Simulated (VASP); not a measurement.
These are LDA (Ceperley-Alder, Perdew-Zunger), VASP's LDA PAW potentials (set 64) (plane waves; VASP) values and carry that method's errors.

The input files of a VASP run:

### INCAR
```
# general
SYSTEM   =  FeO
PREC     =  Accurate
ENCUT    =  520
LREAL    =  .False.
LASPH    =  .True.

# electronic loop
EDIFF    =  1E-6
NELM     =  100
ALGO     =  Normal
LMAXMIX  =  4

# smearing
ISMEAR   =  1
SIGMA    =  0.1

# spin
ISPIN    =  2
MAGMOM   =  4.0 -4.0 2*0.0

# ions
IBRION   =  2
NSW      =  60
ISIF     =  3
EDIFFG   =  -0.02

# output
LWAVE    =  .False.
LCHARG   =  .False.
LORBIT   =  10
```

KPOINTS:
```
Regular mesh
0
Gamma
 12 12 12
0 0 0
```

**POSCAR**
```
FeO
1
    4.4132563010     2.4733426659     2.4733426659
    2.4733426659     4.4132563010     2.4733426659
    2.4733426659     2.4733426659     4.4132563010
Fe O
2 2
Direct
  0.0000000000   0.0000000000   0.0000000000
  0.5000000000   0.5000000000   0.5000000000
  0.2500000000   0.2500000000   0.2500000000
  0.7500000000   0.7500000000   0.7500000000
```

POTCAR, in this order: Fe O (LDA.64 set). Program: vasp_std.

What VASP printed:

### OSZICAR
```
       N       E                     dE             d eps       ncg     rms          rms(c)
DAV:   1     0.252649690310E+03    0.25265E+03   -0.14063E+04 13896   0.199E+03
DAV:   2     0.105502751108E+01   -0.25159E+03   -0.24327E+03 13696   0.416E+02
DAV:   3    -0.365181379914E+02   -0.37573E+02   -0.35664E+02 19992   0.169E+02
DAV:   4    -0.383147786489E+02   -0.17966E+01   -0.17518E+01 18546   0.379E+01
DAV:   5    -0.383525091078E+02   -0.37730E-01   -0.37649E-01 19592   0.486E+00    0.244E+01
DAV:   6    -0.345955392056E+02    0.37570E+01   -0.54586E+01 20932   0.112E+02    0.245E+01
DAV:   7    -0.332879873437E+02    0.13076E+01   -0.10379E+01 21342   0.733E+01    0.132E+01
DAV:   8    -0.333322910190E+02   -0.44304E-01   -0.12492E+00 14680   0.100E+01    0.756E+00
DAV:   9    -0.332761775132E+02    0.56114E-01   -0.24577E-01 23162   0.113E+01    0.131E+00
DAV:  10    -0.332749554403E+02    0.12221E-02   -0.53712E-02 18422   0.518E+00    0.479E-01
DAV:  11    -0.332736551862E+02    0.13003E-02   -0.15854E-02 20942   0.215E+00    0.102E-01
DAV:  12    -0.332736943066E+02   -0.39120E-04   -0.10777E-03 17626   0.377E-01    0.851E-02
DAV:  13    -0.332736692842E+02    0.25022E-04   -0.21868E-04 20454   0.197E-01    0.367E-02
DAV:  14    -0.332736687997E+02    0.48446E-06   -0.36974E-06 11064   0.308E-02
   1 F= -.33273669E+02 E0= -.33272955E+02  d E =-.332737E+02  mag=     0.0000
```

### OUTCAR
```
------------------------ aborting loop because EDIFF is reached ----------------------------------------
  FORCE on cell =-STRESS in cart. coord.  units (eV):
  Direction    XX          YY          ZZ          XY          YZ          ZX
  --------------------------------------------------------------------------------------
  Total        0.0316690      0.0316690      0.0316690      0.0544639      0.0544639      0.0544639
  in kB        1.4404796      1.4404796      1.4404796      2.4773141      2.4773141      2.4773141
  external PRESSURE =       1.4404796 kB  Pullay stress =       0.0000000 kB
  volume of cell :       35.22
      direct lattice vectors                 reciprocal lattice vectors
     4.413256301  2.473342666  2.473342666     0.379270668 -0.136216198 -0.136216198
     2.473342666  4.413256301  2.473342666    -0.136216198  0.379270668 -0.136216198
     2.473342666  2.473342666  4.413256301    -0.136216198 -0.136216198  0.379270668
 POSITION                                       TOTAL-FORCE (eV/Angst)
 -----------------------------------------------------------------------------------
      0.00000      0.00000      0.00000         0.000000     -0.000000      0.000000
      4.67997      4.67997      4.67997         0.000000      0.000000      0.000000
      2.33999      2.33999      2.33999        -0.000000      0.000000     -0.000000
      7.01996      7.01996      7.01996        -0.000000     -0.000000     -0.000000
 -----------------------------------------------------------------------------------
    total drift:                                0.000000     -0.000000     -0.000000
  FREE ENERGIE OF THE ION-ELECTRON SYSTEM (eV)
  ---------------------------------------------------
  free  energy   TOTEN  =       -33.2736687997 eV

  energy  without entropy=      -33.2715269084  energy(sigma->0) =      -33.27295484

 total charge

# of ion       s       p       d       tot
------------------------------------------
    1        0.333   0.450   6.253   7.036
    2        0.333   0.450   6.253   7.036
    3        1.556   3.432   0.000   4.988
    4        1.556   3.432   0.000   4.988
--------------------------------------------------
tot          3.777   7.764  12.507  24.048

 magnetization (x)

# of ion       s       p       d       tot
------------------------------------------
    1       -0.005  -0.011   3.187   3.171
    2        0.005   0.011  -3.187  -3.171
    3        0.000   0.000   0.000   0.000
    4        0.000   0.000   0.000   0.000
--------------------------------------------------
tot          0.000   0.000   0.000   0.000

 reached required accuracy - stopping structural energy minimisation
```
(Selected blocks of OUTCAR.)

The compound is FeO in the rock salt, AFM-II order structure. It was relaxed first, which changed the volume by -13 %. The start is the result of an earlier pass.
